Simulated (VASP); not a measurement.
Method: PBE GGA, VASP's PBE PAW potentials (set 64) (plane waves; VASP).

VASP input:

KPOINTS:
```
Automatic mesh
0
Gamma
5 4 1
0 0 0
```

File POSCAR:
```
MgSe(110) slab
1
    3.8919606526     0.0000000000     0.0000000000
    0.0000000000     5.5040635752    -0.0000000000
   -0.0000000000    -0.0000000000    26.7969357359
Mg Se
6 6
Direct
  0.0000000000   0.0000000000   0.3184510000
  0.5000000000   0.5000000000   0.3910710000
  0.0000000000   0.0000000000   0.4636900000
  0.5000000000   0.5000000000   0.5363100000
  0.0000000000   0.0000000000   0.6089290000
  0.5000000000   0.5000000000   0.6815490000
  0.5000000000   0.0000000000   0.3910710000
  0.0000000000   0.5000000000   0.3184510000
  0.5000000000   0.0000000000   0.5363100000
  0.0000000000   0.5000000000   0.4636900000
  0.5000000000   0.0000000000   0.6815490000
  0.0000000000   0.5000000000   0.6089290000
```

**INCAR**
```
# general
SYSTEM =MgSe(110) slab
PREC   =Normal
ENCUT  =400
LREAL  =.FALSE.
LASPH  =.TRUE.

# electronic loop
EDIFF  =1E-5
NELM   =100
NELMIN =4
ALGO   =Normal
LMAXMIX=4

# smearing
ISMEAR =0
SIGMA  =0.05

# functional
GGA    =PE

# ions
IBRION =2
NSW    =50
ISIF   =2
EDIFFG =-0.03

# output
LWAVE  =.TRUE.
LCHARG =.FALSE.

# other
LDIPOL =.TRUE.
IDIPOL =3
DIPOL  =0.5 0.5 0.5
```

POTCAR, in this order: Mg Se (PBE.64 set). Program: vasp_std.

The resulting files:

File OSZICAR:
```
...
DAV:   3    -0.429488621988E+02    0.36480E-02   -0.21804E-02   694   0.681E-01    0.442E-01
DAV:   4    -0.429482903555E+02    0.57184E-03   -0.89271E-03   649   0.406E-01    0.173E-01
DAV:   5    -0.429489746446E+02   -0.68429E-03   -0.21514E-03   686   0.194E-01    0.759E-02
DAV:   6    -0.429492255151E+02   -0.25087E-03   -0.26388E-04   697   0.733E-02    0.472E-02
DAV:   7    -0.429494739336E+02   -0.24842E-03   -0.40250E-04   622   0.856E-02    0.206E-02
DAV:   8    -0.429495512872E+02   -0.77354E-04   -0.71845E-05   663   0.393E-02    0.163E-02
DAV:   9    -0.429496665388E+02   -0.11525E-03   -0.60014E-05   606   0.321E-02    0.127E-02
DAV:  10    -0.429497773166E+02   -0.11078E-03   -0.38570E-05   549   0.280E-02    0.387E-03
DAV:  11    -0.429498420271E+02   -0.64710E-04   -0.11709E-05   488   0.113E-02    0.377E-03
DAV:  12    -0.429498944696E+02   -0.52443E-04   -0.71221E-06   444   0.699E-03    0.244E-03
DAV:  13    -0.429499355143E+02   -0.41045E-04   -0.85879E-06   481   0.690E-03    0.137E-03
DAV:  14    -0.429499446502E+02   -0.91360E-05   -0.17253E-06   433   0.422E-03
   3 F= -.42949945E+02 E0= -.42949945E+02  d E =-.315387E+00
       N       E                     dE             d eps       ncg     rms          rms(c)
DAV:   1    -0.429854626205E+02   -0.35527E-01   -0.11995E+00   558   0.461E+00    0.401E-01
DAV:   2    -0.429898758511E+02   -0.44132E-02   -0.66684E-02   642   0.103E+00    0.180E-01
DAV:   3    -0.429896942011E+02    0.18165E-03   -0.28878E-03   694   0.242E-01    0.147E-01
DAV:   4    -0.429896100012E+02    0.84200E-04   -0.25830E-04   686   0.798E-02    0.865E-02
DAV:   5    -0.429895690066E+02    0.40995E-04   -0.25285E-04   657   0.939E-02    0.250E-02
DAV:   6    -0.429895778488E+02   -0.88422E-05   -0.13607E-04   688   0.454E-02    0.144E-02
DAV:   7    -0.429895848116E+02   -0.69628E-05   -0.16358E-05   427   0.162E-02
   4 F= -.42989585E+02 E0= -.42989585E+02  d E =-.396402E-01
       N       E                     dE             d eps       ncg     rms          rms(c)
DAV:   1    -0.430037453256E+02   -0.14167E-01   -0.72093E+00   558   0.113E+01    0.103E+00
DAV:   2    -0.430314062029E+02   -0.27661E-01   -0.40880E-01   656   0.253E+00    0.449E-01
DAV:   3    -0.430303255658E+02    0.10806E-02   -0.17189E-02   711   0.598E-01    0.368E-01
DAV:   4    -0.430298558199E+02    0.46975E-03   -0.15495E-03   670   0.195E-01    0.217E-01
DAV:   5    -0.430296652479E+02    0.19057E-03   -0.14386E-03   672   0.227E-01    0.598E-02
DAV:   6    -0.430297137906E+02   -0.48543E-04   -0.76927E-04   695   0.110E-01    0.372E-02
DAV:   7    -0.430297468168E+02   -0.33026E-04   -0.14476E-04   636   0.452E-02    0.172E-02
DAV:   8    -0.430297639370E+02   -0.17120E-04   -0.23846E-05   535   0.197E-02    0.106E-02
DAV:   9    -0.430297968495E+02   -0.32913E-04   -0.99059E-06   452   0.142E-02    0.348E-03
DAV:  10    -0.430298159386E+02   -0.19089E-04   -0.51021E-06   440   0.850E-03    0.244E-03
DAV:  11    -0.430298409185E+02   -0.24980E-04   -0.53544E-06   457   0.629E-03    0.121E-03
DAV:  12    -0.430298505249E+02   -0.96065E-05   -0.20884E-06   447   0.339E-03
   5 F= -.43029851E+02 E0= -.43029851E+02  d E =-.799059E-01
       N       E                     dE             d eps       ncg     rms          rms(c)
DAV:   1    -0.430523269754E+02   -0.22486E-01   -0.19248E+00   558   0.592E+00    0.512E-01
DAV:   2    -0.430616303834E+02   -0.93034E-02   -0.10529E-01   656   0.132E+00    0.242E-01
DAV:   3    -0.430613580266E+02    0.27236E-03   -0.16376E-03   709   0.194E-01    0.187E-01
DAV:   4    -0.430610963872E+02    0.26164E-03   -0.74662E-04   649   0.123E-01    0.840E-02
DAV:   5    -0.430610830403E+02    0.13347E-04   -0.37744E-04   717   0.772E-02    0.164E-02
DAV:   6    -0.430610960152E+02   -0.12975E-04   -0.47151E-05   620   0.290E-02    0.134E-02
DAV:   7    -0.430611087763E+02   -0.12761E-04   -0.71153E-06   426   0.106E-02    0.859E-03
DAV:   8    -0.430611429937E+02   -0.34217E-04   -0.79371E-06   408   0.104E-02    0.199E-03
DAV:   9    -0.430611584052E+02   -0.15412E-04   -0.22752E-06   433   0.538E-03    0.267E-03
DAV:  10    -0.430611811377E+02   -0.22733E-04   -0.30351E-06   436   0.429E-03    0.126E-03
DAV:  11    -0.430611908482E+02   -0.97105E-05   -0.14122E-06   426   0.304E-03
   6 F= -.43061191E+02 E0= -.43061191E+02  d E =-.313403E-01
       N       E                     dE             d eps       ncg     rms          rms(c)
DAV:   1    -0.430251850231E+02    0.35996E-01   -0.15387E+01   558   0.167E+01    0.155E+00
DAV:   2    -0.431024088556E+02   -0.77224E-01   -0.87060E-01   663   0.377E+00    0.727E-01
DAV:   3    -0.430999719059E+02    0.24369E-02   -0.13315E-02   702   0.557E-01    0.554E-01
DAV:   4    -0.430981277633E+02    0.18441E-02   -0.67461E-03   656   0.364E-01    0.241E-01
DAV:   5    -0.430983506275E+02   -0.22286E-03   -0.28078E-03   724   0.210E-01    0.465E-02
DAV:   6    -0.430984437815E+02   -0.93154E-04   -0.20269E-04   635   0.594E-02    0.396E-02
DAV:   7    -0.430985583855E+02   -0.11460E-03   -0.68428E-05   642   0.293E-02    0.229E-02
DAV:   8    -0.430987270104E+02   -0.16862E-03   -0.52019E-05   556   0.274E-02    0.584E-03
DAV:   9    -0.430988312500E+02   -0.10424E-03   -0.19057E-05   527   0.154E-02    0.669E-03
DAV:  10    -0.430989232661E+02   -0.92016E-04   -0.14615E-05   497   0.104E-02    0.423E-03
DAV:  11    -0.430989792434E+02   -0.55977E-04   -0.10173E-05   489   0.869E-03    0.280E-03
DAV:  12    -0.430990022204E+02   -0.22977E-04   -0.32554E-06   448   0.472E-03    0.173E-03
DAV:  13    -0.430990141078E+02   -0.11887E-04   -0.23291E-06   433   0.368E-03    0.135E-03
DAV:  14    -0.430990167019E+02   -0.25940E-05   -0.77373E-07   433   0.198E-03
   7 F= -.43099017E+02 E0= -.43099017E+02  d E =-.691662E-01
       N       E                     dE             d eps       ncg     rms          rms(c)
DAV:   1    -0.431023771754E+02   -0.33631E-02   -0.68656E-02   586   0.118E+00    0.989E-02
DAV:   2    -0.431026680584E+02   -0.29088E-03   -0.42399E-03   685   0.266E-01    0.568E-02
DAV:   3    -0.431026638758E+02    0.41826E-05   -0.12084E-04   700   0.496E-02    0.415E-02
DAV:   4    -0.431026568400E+02    0.70358E-05   -0.35669E-05   575   0.255E-02
   8 F= -.43102657E+02 E0= -.43102657E+02  d E =-.364014E-02
       N       E                     dE             d eps       ncg     rms          rms(c)
DAV:   1    -0.431031753398E+02   -0.51146E-03   -0.11608E-01   579   0.154E+00    0.134E-01
DAV:   2    -0.431036568022E+02   -0.48146E-03   -0.73399E-03   678   0.349E-01    0.740E-02
DAV:   3    -0.431036517002E+02    0.51019E-05   -0.22859E-04   700   0.679E-02    0.527E-02
DAV:   4    -0.431036406321E+02    0.11068E-04   -0.55476E-05   677   0.315E-02    0.269E-02
DAV:   5    -0.431036401979E+02    0.43427E-06   -0.43471E-05   660   0.281E-02
   9 F= -.43103640E+02 E0= -.43103640E+02  d E =-.462350E-02
       N       E                     dE             d eps       ncg     rms          rms(c)
DAV:   1    -0.431037637840E+02   -0.12315E-03   -0.74069E-03   572   0.387E-01    0.293E-02
DAV:   2    -0.431037924988E+02   -0.28715E-04   -0.41077E-04   678   0.852E-02    0.207E-02
DAV:   3    -0.431037936603E+02   -0.11615E-05   -0.13247E-05   461   0.172E-02    0.151E-02
DAV:   4    -0.431037958399E+02   -0.21796E-05   -0.57377E-06   419   0.107E-02
  10 F= -.43103796E+02 E0= -.43103796E+02  d E =-.477914E-02
       N       E                     dE             d eps       ncg     rms          rms(c)
DAV:   1    -0.431038868175E+02   -0.93157E-04   -0.60069E-02   558   0.100E+00    0.964E-02
DAV:   2    -0.431041128813E+02   -0.22606E-03   -0.33308E-03   663   0.238E-01    0.334E-02
DAV:   3    -0.431040867627E+02    0.26119E-04   -0.98723E-05   709   0.531E-02    0.293E-02
DAV:   4    -0.431040824712E+02    0.42914E-05   -0.32436E-05   615   0.270E-02
  11 F= -.43104082E+02 E0= -.43104082E+02  d E =-.286631E-03
```

### OUTCAR
```
------------------------ aborting loop because EDIFF is reached ----------------------------------------
  FORCE on cell =-STRESS in cart. coord.  units (eV):
  Direction    XX          YY          ZZ          XY          YZ          ZX
  --------------------------------------------------------------------------------------
  Total        4.4084734     -7.6023558      0.2982098      0.0000000      0.0000000      0.0000000
  in kB       12.3044382    -21.2188457      0.8323300      0.0000000      0.0000000      0.0000000
  external PRESSURE =      -2.6940258 kB  Pullay stress =       0.0000000 kB
  volume of cell :      574.03
      direct lattice vectors                 reciprocal lattice vectors
     3.891960653  0.000000000  0.000000000     0.256939905  0.000000000  0.000000000
     0.000000000  5.504063575  0.000000000     0.000000000  0.181683948  0.000000000
     0.000000000  0.000000000 26.796935736     0.000000000  0.000000000  0.037317700
 POSITION                                       TOTAL-FORCE (eV/Angst)
 -----------------------------------------------------------------------------------
      0.00000      0.00000      8.85962         0.000000      0.000000     -0.013679
      1.94598      2.75203     10.20213         0.000000      0.000000     -0.014315
      0.00000      0.00000     12.60789         0.000000      0.000000     -0.009924
      1.94598      2.75203     14.18905         0.000000      0.000000      0.009924
      0.00000      0.00000     16.59481         0.000000      0.000000      0.014315
      1.94598      2.75203     17.93731         0.000000      0.000000      0.013679
      1.94598      0.00000     10.53812         0.000000      0.000000     -0.003849
      0.00000      2.75203      8.41725         0.000000      0.000000     -0.006629
      1.94598      0.00000     14.43219         0.000000      0.000000      0.001896
      0.00000      2.75203     12.36475         0.000000      0.000000     -0.001896
      1.94598      0.00000     18.37969         0.000000      0.000000      0.006629
      0.00000      2.75203     16.25881         0.000000      0.000000      0.003849
 -----------------------------------------------------------------------------------
    total drift:                                0.000000      0.000000      0.000000
  FREE ENERGIE OF THE ION-ELECTRON SYSTEM (eV)
  ---------------------------------------------------
  free  energy   TOTEN  =       -43.1040824712 eV

  energy  without entropy=      -43.1040824712  energy(sigma->0) =      -43.10408247

 reached required accuracy - stopping structural energy minimisation
```
(Selected blocks of OUTCAR.)

### CONTCAR
```
MgSe(110) slab
   1.00000000000000
     3.8919606525999999    0.0000000000000000    0.0000000000000000
     0.0000000000000000    5.5040635752000000    0.0000000000000000
     0.0000000000000000    0.0000000000000000   26.7969357359000000
  Mg              Se
     6     6
Direct
     0.0000000000000000    0.0000000000000000    0.3306206814640288
     0.5000000000000000    0.5000000000000000    0.3807199516700949
     0.0000000000000000    0.0000000000000000    0.4704974736840825
     0.5000000000000000    0.5000000000000000    0.5295025263159173
     0.0000000000000000    0.0000000000000000    0.6192800483299050
     0.5000000000000000    0.5000000000000000    0.6693793185359711
     0.5000000000000000    0.0000000000000000    0.3932584327391632
     0.0000000000000000    0.5000000000000000    0.3141122674811644
     0.5000000000000000    0.0000000000000000    0.5385760474488542
     0.0000000000000000    0.5000000000000000    0.4614239525511456
     0.5000000000000000    0.0000000000000000    0.6858877325188356
     0.0000000000000000    0.5000000000000000    0.6067415672608366
```

The cell is a thin slab with vacuum, built from MgSe (rock salt): (110) face.
